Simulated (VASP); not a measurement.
Method: PBEsol GGA, VASP's PBE PAW potentials (set 64) (plane waves; VASP 6.6.1).

Gaps are without spin-orbit coupling.

```json
{
  "volume_per_atom": "17.96 Å^3/atom",
  "band gap (over mesh and band path)": "1.07 eV",
  "smallest direct gap (over mesh and band path)": "1.86 eV"
}
```

Q: Which relaxed crystal gives these values?
(A) InGaN2, P3m1 (156)
(B) WS2, P6_3/mmc (194)
(C) BaHfO3, Pm-3m (221)
(D) C, Fd-3m (227)

A: B, WS2, P6_3/mmc (194)
